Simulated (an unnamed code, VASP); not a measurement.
# Si (Si/Nb(100)): VASP beside the unnamed code

Aim: how closely do two programs agree when they are given the same cell, functional and k mesh? The cell is taken from a series of runs on this material, whose earlier steps may have relaxed, scaled, displaced or heated it; both programs get it as it stands.

Calculated with the unnamed code; plane waves, with VASP 6.6.1 beside it; RPBE.

## 1. Starting point

The cell holds 1 atom: 1 Si. Its edges and angles: a = 6.600 Å, b = 6.600 Å, c = 26.198 Å, α = 90.0°, β = 90.0°, γ = 90.0°. Vacuum lies along c.

## 2. The unnamed code: single point, RPBE

The unnamed code runs on its default PAW (the set named soft_2) files.

A single point takes one fixed geometry, so differences don't come from the geometry; what else differs is listed under the comparison.

The input, input.yaml:

```yaml
crystal:
  lattice:
    - [6.6, 0.0, 0.0]
    - [0.0, 6.6, 0.0]
    - [0.0, 0.0, 26.1984365615]
  atoms:
    - { symbol: Si, position: [0.25, 0.25, 0.6398175386], spin: 1.0 }
magnetization:
  spin_polarized: true
kpoints:
  mp_grid: { grid: [5, 5, 1] }
hamiltonian:
  xc: rpbe
scf:
  occupations: { method: fermi_dirac, width: 0.1 }
  convergence: { dr2_threshold: 1.0e-08 }
efield:
  axis: 3
  dipole_correction: true
  ramp_position: 0.97
  ramp_width: 0.06
output:
  write_potential: true
  write_density: true
  volumetric_format: npy
```

On the command line:

```bash
dft run input.yaml --threads 4 --pin off --max-ram 12288MiB --backend cpu --events-out ev --progress --plain --runs-dir out
```

Numbers of over 12 decimals in the logs are rounded to 6 here.

The program printed:

```text
Engine: dft, aarch64-unknown-linux-gnu
Pseudopotentials: kind: paw
Pseudopotential: Si, paw, valence charge 4, recommended cutoff 420 eV (normal), Si.paw
Functional definition: RPBE
  parameter kappa = 0.804
  parameter beta = 0.066725
  exchange = rpbe_x(kappa = kappa, mu = beta*pi^2/3)
  correlation = pbe_c(beta = beta)
Crystal: 1 atoms, lattice volume = 1141.204 Å³
Basis set: ecut = 420 eV, 22247 PW (Γ)
Bands: 7, of which v1, the nominal top of the filled ones, is band 2 counted from 1 (1 counted from 0)
Symmetry: 8 space group operations
k-points: 6 of 25
Non-local potential: Si, projectors of the file, l = 0: 2, l = 1: 2, l = 2: 2
PAW form: soft (Blöchl's): semilocal exchange-correlation on the pseudo side does not see the compensation charge
PAW frozen core: Si, regenerated for the run's functional, and the local potential with it (the file was generated under x = pbe(κ = 0.804, μ = 0.219515), c = pbe(β = 0.066725))
PAW one-centre angular grid: Si, 110 points (default); XC on 64 Gauss nodes
Initial density: superposition of atomic densities (neutral atoms: chi_scale 0, normalization atom)
Starting moments: Σ|m| = 1 μB on 1 of 1 site
Initial wavefunctions: pseudopotential atomic-orbital guess
Functional: x = rpbe, c = pbe(β = 0.066725)
iter 1 solved again at ethr=1.73e-5 eV; its pass at ethr=3.10e-3 eV (dr2=6.91e-4 eV) is discarded
SCF iter   1: F=—  HF=-634.584130 eV  |F-HF|=—  |Δ(HF+E_count)|=         —  Δρ=2.35e-3 (↑2.35e-3 ↓2.21e-3)  dr2=8.08e-4  dr2_m=5.42e-2  M=1.995 μB ∫|m|=1.995 μB  β_m=1.00  ethr=1.73e-5  p=0.000 e·Å  D=4.23e-10 V/Å  ΔV_dip=-0.00 eV  dr2_dipole=2.69e-11  V_vac-E_F(+/−)=4.34/4.34 eV  ⟨swp⟩=2.0  Hψ=1009  notcnv=0
efield: sawtooth ramp at fractional position 0.9700 (set: `efield.ramp_position`, or a place that a band, a saddle search or an elastic batch's reference lends), width 0.0600; the density the first Hamiltonian is built on has a dipole p = 0.000 e·Å; the dipole correction subtracts the counter field D = 4.23e-10 V/Å, which shifts the + side's vacuum level by -0.00 eV against the − side's; the planar-averaged density in the ramp window peaks in size at 6.0e-9 e/Å³
preconditioner: auto → none  [metal: Δε(μ)=0.042 eV  Ē_g=3.152 eV  σ=0.100 eV  W_gap=0.10  n_scr=20 (ndim 8)  ℏωp=1.6 eV  f_vac=0.810  D(μ)=6.38/eV (n_scr^D=20)  sad-step TF]
SCF iter   2: F=—  HF=-634.800334 eV  |F-HF|=—  |Δ(HF+E_count)|=   2.16e-1  Δρ=2.69e-4 (↑2.69e-4 ↓8.67e-5)  dr2=2.30e-3  dr2_m=2.29e-4  M=2.000 μB ∫|m|=2.000 μB  β_m=1.00  ethr=1.73e-5  p=0.000 e·Å  D=4.50e-7 V/Å  ΔV_dip=-0.00 eV  dr2_dipole=2.22e-12  V_vac-E_F(+/−)=4.64/4.64 eV  ⟨swp⟩=3.5  Hψ=239  notcnv=0  κ⁻¹=1.0e0(r=1)
SCF iter   3: F=—  HF=-634.800632 eV  |F-HF|=—  |Δ(HF+E_count)|=   2.97e-4  Δρ=2.27e-4 (↑2.27e-4 ↓9.33e-5)  dr2=3.03e-3  dr2_m=5.63e-5  M=2.000 μB ∫|m|=2.000 μB  β_m=1.00  ethr=1.73e-5  p=-0.000 e·Å  D=-1.56e-6 V/Å  ΔV_dip=0.00 eV  dr2_dipole=1.26e-11  V_vac-E_F(+/−)=4.66/4.66 eV  ⟨swp⟩=2.0  Hψ=148  notcnv=0  κ⁻¹=3.2e-2(r=2)
SCF iter   4: F=—  HF=-634.799949 eV  |F-HF|=—  |Δ(HF+E_count)|=   6.82e-4  Δρ=1.24e-4 (↑1.24e-4 ↓5.28e-5)  dr2=8.38e-4  dr2_m=1.66e-5  M=2.000 μB ∫|m|=2.000 μB  β_m=1.00  ethr=1.73e-5  p=0.000 e·Å  D=3.27e-6 V/Å  ΔV_dip=-0.00 eV  dr2_dipole=5.46e-11  V_vac-E_F(+/−)=4.61/4.61 eV  ⟨swp⟩=2.8  Hψ=149  notcnv=0  κ⁻¹=1.0e-2(r=3)
SCF iter   5: F=—  HF=-634.799951 eV  |F-HF|=—  |Δ(HF+E_count)|=   1.93e-6  Δρ=5.47e-5 (↑5.47e-5 ↓2.05e-5)  dr2=9.52e-5  dr2_m=3.84e-6  M=2.000 μB ∫|m|=2.000 μB  β_m=1.00  ethr=1.73e-5  p=0.000 e·Å  D=5.47e-6 V/Å  ΔV_dip=-0.00 eV  dr2_dipole=1.25e-10  V_vac-E_F(+/−)=4.58/4.58 eV  ⟨swp⟩=2.7  Hψ=118  notcnv=0  κ⁻¹=1.1e-3(r=4)
SCF iter   6: F=—  HF=-634.800113 eV  |F-HF|=—  |Δ(HF+E_count)|=   1.61e-4  Δρ=2.28e-5 (↑2.28e-5 ↓4.26e-6)  dr2=7.55e-6  dr2_m=1.45e-6  M=2.000 μB ∫|m|=2.000 μB  β_m=1.00  ethr=2.38e-6  p=-0.000 e·Å  D=-1.81e-7 V/Å  ΔV_dip=0.00 eV  dr2_dipole=1.22e-14  V_vac-E_F(+/−)=4.56/4.56 eV  ⟨swp⟩=2.6  Hψ=155  notcnv=0  κ⁻¹=1.2e-5(r=5)
SCF iter   7: F=—  HF=-634.800089 eV  |F-HF|=—  |Δ(HF+E_count)|=   2.35e-5  Δρ=1.95e-5 (↑1.95e-5 ↓3.80e-6)  dr2=8.54e-6  dr2_m=6.88e-7  M=2.000 μB ∫|m|=2.000 μB  β_m=1.20  ethr=1.89e-7  p=-0.000 e·Å  D=-3.83e-7 V/Å  ΔV_dip=0.00 eV  dr2_dipole=1.10e-13  V_vac-E_F(+/−)=4.56/4.56 eV  ⟨swp⟩=1.6  Hψ=126  notcnv=0
Mixer restart at iter 7: flushing history
spin-set hold released at iteration 7 (site moments contracting): the magnetisation degrees of freedom join the quasi-Newton model from the next iteration; the mixer history was flushed
SCF iter   8: F=—  HF=-634.800077 eV  |F-HF|=—  |Δ(HF+E_count)|=   1.27e-5  Δρ=1.99e-5 (↑1.99e-5 ↓7.25e-6)  dr2=1.20e-5  dr2_m=4.26e-7  M=2.000 μB ∫|m|=2.000 μB  β_m=1.20  ethr=1.89e-7  p=-0.000 e·Å  D=-3.27e-7 V/Å  ΔV_dip=0.00 eV  dr2_dipole=7.29e-15  V_vac-E_F(+/−)=4.56/4.56 eV  ⟨swp⟩=1.8  Hψ=108  notcnv=0  κ⁻¹=1.0e0(r=1)
density mixer auto → broyden: no gap read (density of states about μ 1.45 of a free-electron gas's, 20 screened modes)
SCF iter   9: F=—  HF=-634.800105 eV  |F-HF|=—  |Δ(HF+E_count)|=   2.85e-5  Δρ=3.27e-5 (↑3.27e-5 ↓4.01e-6)  dr2=1.98e-5  dr2_m=2.45e-6  M=2.000 μB ∫|m|=2.000 μB  β_m=1.20  ethr=1.89e-7  p=-0.000 e·Å  D=-3.68e-7 V/Å  ΔV_dip=0.00 eV  dr2_dipole=1.03e-13  V_vac-E_F(+/−)=4.57/4.57 eV  ⟨swp⟩=2.8  Hψ=123  notcnv=0  κ⁻¹=2.1e-1(r=2)
SCF iter  10: F=—  HF=-634.800065 eV  |F-HF|=—  |Δ(HF+E_count)|=   3.97e-5  Δρ=7.72e-6 (↑7.72e-6 ↓2.04e-6)  dr2=7.70e-7  dr2_m=2.19e-7  M=2.000 μB ∫|m|=2.000 μB  β_m=1.20  ethr=1.89e-7  p=-0.000 e·Å  D=-3.50e-7 V/Å  ΔV_dip=0.00 eV  dr2_dipole=5.03e-14  V_vac-E_F(+/−)=4.56/4.56 eV  ⟨swp⟩=2.8  Hψ=123  notcnv=0  κ⁻¹=1.7e-3(r=3)
SCF iter  11: F=—  HF=-634.800066 eV  |F-HF|=—  |Δ(HF+E_count)|=   3.49e-7  Δρ=3.81e-6 (↑3.81e-6 ↓5.42e-7)  dr2=2.45e-7  dr2_m=4.40e-8  M=2.000 μB ∫|m|=2.000 μB  β_m=1.20  ethr=1.92e-8  p=-0.000 e·Å  D=-3.14e-7 V/Å  ΔV_dip=0.00 eV  dr2_dipole=1.40e-14  V_vac-E_F(+/−)=4.56/4.56 eV  ⟨swp⟩=2.0  Hψ=96  notcnv=0  κ⁻¹=5.8e-4(r=4)
SCF iter  12: F=—  HF=-634.800063 eV  |F-HF|=—  |Δ(HF+E_count)|=   2.43e-6  Δρ=7.76e-7 (↑7.76e-7 ↓3.66e-7)  dr2=1.32e-8  dr2_m=1.69e-9  M=2.000 μB ∫|m|=2.000 μB  β_m=1.20  ethr=6.13e-9  p=-0.000 e·Å  D=-2.73e-7 V/Å  ΔV_dip=0.00 eV  dr2_dipole=7.80e-16  V_vac-E_F(+/−)=4.56/4.56 eV  ⟨swp⟩=2.8  Hψ=119  notcnv=0  κ⁻¹=5.5e-5(r=5)
SCF iter  13: F=—  HF=-634.800063 eV  |F-HF|=—  |Δ(HF+E_count)|=   5.20e-7  Δρ=2.90e-7 (↑2.90e-7 ↓2.06e-7)  dr2=2.52e-9  dr2_m=4.20e-11  M=2.000 μB ∫|m|=2.000 μB  β_m=1.20  ethr=2.50e-10  p=-0.000 e·Å  D=-2.80e-7 V/Å  ΔV_dip=0.00 eV  dr2_dipole=8.90e-17  V_vac-E_F(+/−)=4.56/4.56 eV  ⟨swp⟩=6.2  Hψ=451  notcnv=0  κ⁻¹=3.7e-5(r=6)
iter 14 met the thresholds in force, and the SCF goes on: an eigenvalue changes by 0.25 meV, over its tolerance of 0.16 meV (output.eigenvalues, Limitations)
SCF iter  14: F=-634.800062 eV  HF=-634.800062 eV  |F-HF|=1.08e-9  |Δ(HF+E_count)|=   4.90e-7  Δρ=3.03e-8 (↑3.03e-8 ↓2.90e-8)  dr2=4.23e-11  dr2_m=1.99e-12  M=2.000 μB ∫|m|=2.000 μB  β_m=1.20  ethr=6.31e-11  p=-0.000 e·Å  D=-2.80e-7 V/Å  ΔV_dip=0.00 eV  dr2_dipole=3.86e-16  V_vac-E_F(+/−)=4.56/4.56 eV  ⟨swp⟩=5.8  Hψ=425  notcnv=0  κ⁻¹=1.5e-6(r=7)
SCF iter  15: F=-634.800062 eV  HF=-634.800062 eV  |F-HF|=1.09e-10  |Δ(HF+E_count)|=  9.61e-10  Δρ=1.73e-8 (↑1.73e-8 ↓1.32e-8)  dr2=7.26e-12  dr2_m=7.67e-13  M=2.000 μB ∫|m|=2.000 μB  ethr=1.06e-12  p=-0.000 e·Å  D=-2.77e-7 V/Å  ΔV_dip=0.00 eV  dr2_dipole=5.29e-17  V_vac-E_F(+/−)=4.56/4.56 eV  ⟨swp⟩=1.0  Hψ=236  notcnv=0
SCF 1 converged in 15 iterations: F = -634.800062 eV  dr2 = 7.26e-12
  greatest PAW one-centre occupation: 0.759 electrons in one spin orbital (limit 2), on the Si atom at site 0 (counted from 0), in its partial waves of l = 0
WARN: The output density's exchange-correlation potential varies sharply where the density is thin. Do not read a vacuum level from v_tot or v_xc, or from such a field of the output density. On a cell that repeats whose density bears no net charge and no dipole along the vacuum's axis use v_es (v_loc + v_h of the components); under efield.dipole_correction with no amplitude use v_es + v_field, which holds any externa [...]
this state was not tested for a lower state beside it, because the mixer in use, unlike msr1, does not test its closes by its own steps (another_mixer; see scf.mixing.algorithm and scf.lower_state_search)
SCF converged after 15 iterations
an eigenvalue changed by more than its tolerance at an iteration that met the thresholds in force, so the SCF went on 1 time: the last check found none over its tolerance
Magnetization: 2.0000 μB (3.0000 up, 1.0000 down)
Absolute magnetization: 2.0000 μB (∫|ρ↑−ρ↓|, with the PAW one-centre terms)
Spin contamination: 0.0004 ħ² per cell (⟨S²⟩ above its minimum at these occupations)
Per-site moments (μB) at R_I (Å): [(1.945436, 2.7225)]
Free energy (F): -634.800062 eV
Harris-Foulkes:  -634.800062 eV  (|F-HF|=1.09e-10)
Internal energy: -634.615258 eV  (E = F + TS)
E sigma→0 (E₀):  -634.707660 eV
Entropy (-TS):   -0.184804 eV (-184.804 meV/atom)
Fermi energy:    -4.346910 eV
Dipole field:    D = -0.000000 V/Å  (p = -0.000002 e·Å, saw-weighted, corrected)
Work function:   Φ+ = 4.5631 eV   Φ− = 4.5631 eV
Levels:          The Fermi level and band energies are counted from a zero that moves with the ramp; work functions are not
--- Per-component energies (eV) ---
  E_band       = -29.438528
  E_kinetic    = 34.577401
  E_local      = -219.111576  (includes V_loc(G=0)·N_el)
  E_nonlocal   = 25.865358
  E_hartree    = 85.697606
  E_xc         = -51.614814
  E_vxc        = -41.145046  (∫ρ·V_xc dr)
  E_paw        = -514.483006  (= ΣΔE_a)
  E_vpaw       = -1.019880  (= ΣTr[D̂ρ^β])
  E_aug_tail   = 0.000009  (compensation charges beyond the density's cutoff)
  E_efield     = 0.000000  (sawtooth field / dipole correction)
  E_vefield    = 0.000004  (∫n·V_field dr)
  E_ewald      = 4.477748
  E_core_change = -0.023983  (= ΣΔE_core)
  E_smearing   = -0.184804  (= −TS)
  E_closure    = 0.000000  (closes the sum)
  Σ components = -634.800062   (vs F -634.800062, Δ=0.00e0)
--- Band table (eV; the first three rows and the last of 12) ---
  k-point 0 ↑: bands = ["-11.1720", "-4.4417", "-4.3503", "-4.3503", "-0.9316", "-0.0891", "0.2214"]
  k-point 1 ↑: bands = ["-11.1699", "-4.4340", "-4.4067", "-4.3453", "-0.7404", "0.0111", "0.3653"]
  k-point 2 ↑: bands = ["-11.1665", "-4.4919", "-4.4215", "-4.3370", "-0.2590", "0.2776", "0.4758"]
  k-point 5 ↓: bands = ["-9.4147", "-2.8607", "-2.8551", "-2.7347", "1.0367", "1.3517", "1.3546"]
```

Run time: 7.1 s. Hardware: 4 threads of Arm Neoverse V1, shared host; peak memory 1 GiB.

## 3. VASP: single point, RPBE

The same cell, functional, mesh and smearing now go to VASP, with its own data sets.

Lines of VASP's logs that name or quote its potential files are left out.

The input, INCAR:

```
SYSTEM = Si
PREC = Accurate
ENCUT = 400
EDIFF = 1E-06
NELM = 200
ISMEAR = -1
SIGMA = 0.1
LREAL = .FALSE.
ALGO = Normal
GGA = RP
NBANDS = 10
ISPIN = 2
MAGMOM = 1.95
LORBIT = 11
LWAVE = .FALSE.
LCHARG = .FALSE.
ISIF = 2
LDIPOL = .TRUE.
IDIPOL = 3
DIPOL = 0.5 0.5 0.64
LVHAR = .TRUE.
LASPH = .TRUE.
GGA_COMPAT = .FALSE.
NELMDL = -8
```

The input, POSCAR:

```
Si
1.0
    6.6000000000      0.0000000000      0.0000000000
    0.0000000000      6.6000000000      0.0000000000
    0.0000000000      0.0000000000     26.1984365615
Si
1
Direct
    0.2500000000      0.2500000000      0.6398175386
```

The input, KPOINTS:

```
Automatic mesh
0
Gamma
5 5 1
0 0 0
```

PAW data sets: Si (PBE family, release 64).

On the command line:

```bash
mpirun -np 1 vasp_std
```

The program printed:

```text
[banner, memory and clock lines left out]
running    1 mpi-ranks, on    1 nodes
 distrk:  each k-point on    1 cores,    1 groups
 distr:  one band on    1 cores,    1 groups

 POSCAR found type information on POSCAR Si
 POSCAR found :  1 types and       1 ions
|                                                                             |
|               ----> ADVICE to this user running VASP <----                  |
|                                                                             |
|     You enforced a specific xc type in the INCAR file but a different       |
|     [... a line on the potential file left out ...]
|     I HOPE YOU KNOW WHAT YOU ARE DOING!                                     |
|                                                                             |

 LDA part: xc-table for (Slater+PW92), standard interpolation
 POSCAR, INCAR and KPOINTS ok, starting setup
 FFT: planning ... GRIDC
 FFT: planning ... GRID_SOFT
 FFT: planning ... GRID
 WAVECAR not read
 entering main loop
       N       E                     dE             d eps       ncg     rms          rms(c)
DAV:   1     0.124556290063E+02    0.12456E+02   -0.51717E+02   240   0.123E+02
DAV:   2     0.574858165322E+00   -0.11881E+02   -0.11323E+02   420   0.242E+01
DAV:   3    -0.935109698244E+00   -0.15100E+01   -0.14007E+01   272   0.962E+00
DAV:   4    -0.101390475835E+01   -0.78795E-01   -0.75589E-01   278   0.243E+00
DAV:   5    -0.101528012167E+01   -0.13754E-02   -0.13751E-02   348   0.422E-01
DAV:   6    -0.101528431106E+01   -0.41894E-05   -0.41890E-05   308   0.286E-02
DAV:   7    -0.101528443582E+01   -0.12476E-06   -0.12483E-06   372   0.453E-03
DAV:   8    -0.101528443745E+01   -0.16310E-08   -0.23548E-08   238   0.411E-04    0.119E+00
DAV:   9    -0.103969202905E+01   -0.24408E-01   -0.10152E-01   268   0.119E+00    0.576E-01
DAV:  10    -0.103443917006E+01    0.52529E-02   -0.43276E-03   254   0.308E-01    0.289E-01
DAV:  11    -0.103764374937E+01   -0.32046E-02   -0.52125E-03   254   0.226E-01    0.132E-01
DAV:  12    -0.104089919577E+01   -0.32554E-02   -0.12349E-03   252   0.124E-01    0.297E-02
DAV:  13    -0.104281128478E+01   -0.19121E-02   -0.10607E-04   248   0.487E-02    0.198E-02
DAV:  14    -0.104360883726E+01   -0.79755E-03   -0.22766E-05   266   0.159E-02    0.203E-02
[...]
DAV:  24    -0.105065037409E+01   -0.60098E-04   -0.15920E-05   276   0.183E-02    0.365E-04
DAV:  25    -0.105067041158E+01   -0.20037E-04   -0.93523E-06   304   0.146E-02    0.283E-04
DAV:  26    -0.105068846802E+01   -0.18056E-04   -0.11136E-05   274   0.158E-02    0.205E-04
DAV:  27    -0.105070421525E+01   -0.15747E-04   -0.62384E-06   274   0.116E-02    0.128E-04
DAV:  28    -0.105070809915E+01   -0.38839E-05   -0.95027E-07   348   0.446E-03    0.837E-05
DAV:  29    -0.105071199796E+01   -0.38988E-05   -0.48310E-07   264   0.321E-03    0.578E-05
DAV:  30    -0.105071325819E+01   -0.12602E-05   -0.20491E-07   308   0.216E-03    0.401E-05
DAV:  31    -0.105071394263E+01   -0.68444E-06   -0.76725E-08   304   0.139E-03
   1 F= -.10507139E+01 E0= -.95830918E+00  d E =-.184810E+00  mag=     2.0000
```

(Continued in part 2 of 2.)

[Lines on the potential files, build, host, timing and source positions are cut from VASP's logs without a mark.]

[Logs are printed without paths, hosts, clocks, repeated set-up lines and the standing remarks that a program may print on its own settings, such as how far it seeks lower states.]

[Hosts, paths, dates, database ids (printed as entryN), source tags and the programs' standing remarks are cut or masked in the printed files.]

[VASP runs that did not converge can be left out without a line of their own.]
